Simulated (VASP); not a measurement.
OSZICAR of a VASP run on SnS2 (1T layered):

File OSZICAR:
```
...
DAV:   5    -0.131680150227E+02    0.19682E-02   -0.17185E-03  1833   0.486E-01    0.114E-01
DAV:   6    -0.131678681782E+02    0.14684E-03   -0.24958E-04  1458   0.209E-01    0.196E-02
DAV:   7    -0.131678674054E+02    0.77276E-06   -0.27463E-05  1611   0.841E-02    0.742E-03
DAV:   8    -0.131678697969E+02   -0.23915E-05   -0.26736E-06  1241   0.139E-02    0.271E-03
DAV:   9    -0.131678704472E+02   -0.65032E-06   -0.41566E-07   895   0.720E-03
   2 F= -.13167870E+02 E0= -.13167870E+02  d E =-.115437E-01
       N       E                     dE             d eps       ncg     rms          rms(c)
DAV:   1    -0.133117382480E+02   -0.14387E+00   -0.31055E+00  1528   0.275E+01    0.226E+00
DAV:   2    -0.132095198121E+02    0.10222E+00   -0.19372E-01  1525   0.766E+00    0.979E-01
DAV:   3    -0.131817427989E+02    0.27777E-01   -0.85135E-02  1522   0.470E+00    0.260E-01
DAV:   4    -0.131811981993E+02    0.54460E-03   -0.37412E-03  1369   0.623E-01    0.152E-01
DAV:   5    -0.131808887456E+02    0.30945E-03   -0.36107E-04  1894   0.217E-01    0.521E-02
DAV:   6    -0.131808809474E+02    0.77982E-05   -0.32813E-05  1458   0.631E-02    0.122E-02
DAV:   7    -0.131808823083E+02   -0.13609E-05   -0.30589E-06  1478   0.145E-02    0.303E-03
DAV:   8    -0.131808813199E+02    0.98843E-06   -0.47826E-07   803   0.794E-03
   3 F= -.13180881E+02 E0= -.13180881E+02  d E =-.245545E-01
       N       E                     dE             d eps       ncg     rms          rms(c)
DAV:   1    -0.131900426303E+02   -0.91603E-02   -0.35875E-01  1430   0.656E+00    0.435E-01
DAV:   2    -0.131865707113E+02    0.34719E-02   -0.16301E-02  1585   0.159E+00    0.216E-01
DAV:   3    -0.131854964210E+02    0.10743E-02   -0.23710E-03  1594   0.746E-01    0.782E-02
DAV:   4    -0.131853931059E+02    0.10332E-03   -0.30188E-04  1888   0.226E-01    0.383E-02
DAV:   5    -0.131853746950E+02    0.18411E-04   -0.14782E-05  1756   0.429E-02    0.783E-03
DAV:   6    -0.131853726211E+02    0.20740E-05   -0.94176E-07   884   0.104E-02    0.184E-03
DAV:   7    -0.131853723956E+02    0.22541E-06   -0.39376E-07   740   0.883E-03
   4 F= -.13185372E+02 E0= -.13185372E+02  d E =-.449108E-02
       N       E                     dE             d eps       ncg     rms          rms(c)
DAV:   1    -0.132168291831E+02   -0.31457E-01   -0.20945E+00  1429   0.160E+01    0.106E+00
DAV:   2    -0.131968201129E+02    0.20009E-01   -0.95163E-02  1577   0.383E+00    0.529E-01
DAV:   3    -0.131906320505E+02    0.61881E-02   -0.13109E-02  1605   0.173E+00    0.202E-01
DAV:   4    -0.131899481944E+02    0.68386E-03   -0.19387E-03  1871   0.599E-01    0.872E-02
DAV:   5    -0.131898664657E+02    0.81729E-04   -0.10197E-04  1784   0.111E-01    0.189E-02
DAV:   6    -0.131898608957E+02    0.55700E-05   -0.73199E-06  1466   0.246E-02    0.489E-03
DAV:   7    -0.131898604421E+02    0.45359E-06   -0.63692E-07   857   0.897E-03
   5 F= -.13189860E+02 E0= -.13189860E+02  d E =-.897912E-02
       N       E                     dE             d eps       ncg     rms          rms(c)
DAV:   1    -0.132034693738E+02   -0.13608E-01   -0.61047E-01  1303   0.776E+00    0.641E-01
DAV:   2    -0.131970134293E+02    0.64559E-02   -0.38139E-02  1507   0.233E+00    0.338E-01
DAV:   3    -0.131942951745E+02    0.27183E-02   -0.46686E-03  1455   0.936E-01    0.169E-01
DAV:   4    -0.131938133966E+02    0.48178E-03   -0.12223E-03  1723   0.433E-01    0.577E-02
DAV:   5    -0.131937917075E+02    0.21689E-04   -0.13562E-04  1729   0.103E-01    0.246E-02
DAV:   6    -0.131937880797E+02    0.36278E-05   -0.98636E-06  1566   0.312E-02    0.542E-03
DAV:   7    -0.131937879708E+02    0.10888E-06   -0.21640E-06  1164   0.212E-02
   6 F= -.13193788E+02 E0= -.13193788E+02  d E =-.392753E-02
       N       E                     dE             d eps       ncg     rms          rms(c)
DAV:   1    -0.132865684517E+02   -0.92780E-01   -0.54254E+00  1286   0.235E+01    0.197E+00
DAV:   2    -0.132320991272E+02    0.54469E-01   -0.34198E-01  1481   0.673E+00    0.102E+00
DAV:   3    -0.132087329429E+02    0.23366E-01   -0.35742E-02  1443   0.241E+00    0.544E-01
DAV:   4    -0.132033258198E+02    0.54071E-02   -0.13009E-02  1702   0.136E+00    0.152E-01
DAV:   5    -0.132031766898E+02    0.14913E-03   -0.12835E-03  1673   0.342E-01    0.563E-02
DAV:   6    -0.132031770681E+02   -0.37826E-06   -0.79653E-05  1566   0.752E-02    0.172E-02
DAV:   7    -0.132031820381E+02   -0.49700E-05   -0.17493E-05  1400   0.625E-02    0.497E-03
DAV:   8    -0.132031836197E+02   -0.15816E-05   -0.32069E-06  1152   0.158E-02    0.330E-03
DAV:   9    -0.132031839719E+02   -0.35223E-06   -0.44185E-07   945   0.691E-03
   7 F= -.13203184E+02 E0= -.13203184E+02  d E =-.133235E-01
       N       E                     dE             d eps       ncg     rms          rms(c)
DAV:   1    -0.135199287805E+02   -0.31675E+00   -0.21037E+01  1284   0.471E+01    0.418E+00
DAV:   2    -0.133274829728E+02    0.19245E+00   -0.13463E+00  1466   0.133E+01    0.206E+00
DAV:   3    -0.132430429470E+02    0.84440E-01   -0.11481E-01  1381   0.414E+00    0.122E+00
DAV:   4    -0.132142840803E+02    0.28759E-01   -0.68568E-02  1612   0.287E+00    0.290E-01
DAV:   5    -0.132139875198E+02    0.29656E-03   -0.60180E-03  1438   0.733E-01    0.116E-01
DAV:   6    -0.132139920189E+02   -0.44991E-05   -0.38862E-04  1683   0.169E-01    0.512E-02
DAV:   7    -0.132140282498E+02   -0.36231E-04   -0.74137E-05  1357   0.112E-01    0.940E-03
DAV:   8    -0.132140394160E+02   -0.11166E-04   -0.15724E-05  1380   0.284E-02    0.930E-03
DAV:   9    -0.132140413232E+02   -0.19072E-05   -0.21465E-06  1249   0.149E-02    0.122E-03
DAV:  10    -0.132140415347E+02   -0.21147E-06   -0.24900E-07   914   0.462E-03
   8 F= -.13214042E+02 E0= -.13214042E+02  d E =-.241811E-01
       N       E                     dE             d eps       ncg     rms          rms(c)
DAV:   1    -0.142200781885E+02   -0.10060E+01   -0.78875E+01  1301   0.941E+01    0.995E+00
DAV:   2    -0.136534802382E+02    0.56660E+00   -0.54257E+00  1460   0.262E+01    0.440E+00
DAV:   3    -0.133755371524E+02    0.27794E+00   -0.32928E-01  1434   0.665E+00    0.301E+00
DAV:   4    -0.132151865194E+02    0.16035E+00   -0.39721E-01  1453   0.658E+00    0.657E-01
DAV:   5    -0.132160965441E+02   -0.91002E-03   -0.30287E-02  1410   0.151E+00    0.321E-01
DAV:   6    -0.132159232193E+02    0.17332E-03   -0.33512E-03  1703   0.540E-01    0.136E-01
DAV:   7    -0.132162059020E+02   -0.28268E-03   -0.42233E-04  1354   0.211E-01    0.404E-02
DAV:   8    -0.132163499215E+02   -0.14402E-03   -0.15712E-04  1290   0.111E-01    0.274E-02
DAV:   9    -0.132163707100E+02   -0.20788E-04   -0.25644E-05  1534   0.470E-02    0.980E-03
DAV:  10    -0.132163740266E+02   -0.33166E-05   -0.39776E-06  1320   0.198E-02    0.471E-03
DAV:  11    -0.132163743303E+02   -0.30371E-06   -0.40181E-07  1024   0.741E-03
   9 F= -.13216374E+02 E0= -.13216374E+02  d E =-.265139E-01
       N       E                     dE             d eps       ncg     rms          rms(c)
DAV:   1    -0.135293309713E+02   -0.31296E+00   -0.99862E+00  1484   0.479E+01    0.307E+00
DAV:   2    -0.132950010225E+02    0.23433E+00   -0.58028E-01  1486   0.120E+01    0.161E+00
DAV:   3    -0.132168900219E+02    0.78111E-01   -0.20512E-01  1476   0.668E+00    0.461E-01
DAV:   4    -0.132140722771E+02    0.28177E-02   -0.12862E-02  1738   0.100E+00    0.237E-01
DAV:   5    -0.132129462428E+02    0.11260E-02   -0.14395E-03  1719   0.439E-01    0.779E-02
DAV:   6    -0.132129294098E+02    0.16833E-04   -0.40788E-04  1332   0.284E-01    0.352E-02
DAV:   7    -0.132129397467E+02   -0.10337E-04   -0.31523E-05  1470   0.573E-02    0.147E-02
DAV:   8    -0.132129489922E+02   -0.92455E-05   -0.12506E-05  1250   0.317E-02    0.687E-03
DAV:   9    -0.132129492720E+02   -0.27974E-06   -0.76841E-07  1137   0.102E-02
  10 F= -.13212949E+02 E0= -.13212949E+02  d E =0.342506E-02
       N       E                     dE             d eps       ncg     rms          rms(c)
DAV:   1    -0.133513198739E+02   -0.13837E+00   -0.39530E+00  1482   0.277E+01    0.206E+00
DAV:   2    -0.132501547731E+02    0.10117E+00   -0.25444E-01  1486   0.804E+00    0.102E+00
DAV:   3    -0.132189738160E+02    0.31181E-01   -0.90601E-02  1462   0.459E+00    0.296E-01
DAV:   4    -0.132182344731E+02    0.73934E-03   -0.52637E-03  1605   0.654E-01    0.192E-01
DAV:   5    -0.132178916706E+02    0.34280E-03   -0.44641E-04  1768   0.236E-01    0.705E-02
DAV:   6    -0.132178767000E+02    0.14971E-04   -0.12618E-04  1449   0.122E-01    0.223E-02
DAV:   7    -0.132178799601E+02   -0.32601E-05   -0.10043E-05  1596   0.276E-02    0.101E-02
DAV:   8    -0.132178823621E+02   -0.24020E-05   -0.49304E-06  1061   0.176E-02    0.474E-03
DAV:   9    -0.132178818918E+02    0.47033E-06   -0.34415E-07   811   0.612E-03
  11 F= -.13217882E+02 E0= -.13217882E+02  d E =-.150756E-02
       N       E                     dE             d eps       ncg     rms          rms(c)
DAV:   1    -0.132212704213E+02   -0.33881E-02   -0.99331E-02  1352   0.249E+00    0.301E-01
DAV:   2    -0.132191929462E+02    0.20775E-02   -0.59507E-03  1600   0.836E-01    0.166E-01
DAV:   3    -0.132185279524E+02    0.66499E-03   -0.13885E-03  1649   0.391E-01    0.717E-02
DAV:   4    -0.132184240714E+02    0.10388E-03   -0.26070E-04  1714   0.193E-01    0.230E-02
DAV:   5    -0.132184216549E+02    0.24165E-05   -0.46909E-05  1813   0.616E-02    0.788E-03
DAV:   6    -0.132184228148E+02   -0.11599E-05   -0.49224E-06  1278   0.260E-02    0.298E-03
DAV:   7    -0.132184235394E+02   -0.72457E-06   -0.10677E-06   936   0.827E-03
  12 F= -.13218424E+02 E0= -.13218424E+02  d E =-.541648E-03
```

Task: Which electronic solver shows in the log?

Result: It is blocked Davidson (ALGO = Normal, or the opening steps of other solvers). The INCAR had ALGO = Normal.

Task: Can the final energy be trusted as converged?

Result: Self-consistency was reached. It stopped with EDIFF = 1E-6, NELM = 100, NSW = 60 and EDIFFG = -0.01 after 12 ionic steps (PBE GGA, plane waves, VASP's PBE PAW potentials (set 64)). Energy and stress use the plane-wave basis of the starting cell. Without a dispersion term in the relaxation, distances and binding between the weakly bound layers, chains or molecules are unreliable, and so is what depends on them.

The compound is SnS2 in the 1T layered structure. This run relaxes it. Symmetry was kept, so distortions that lower it aren't found.
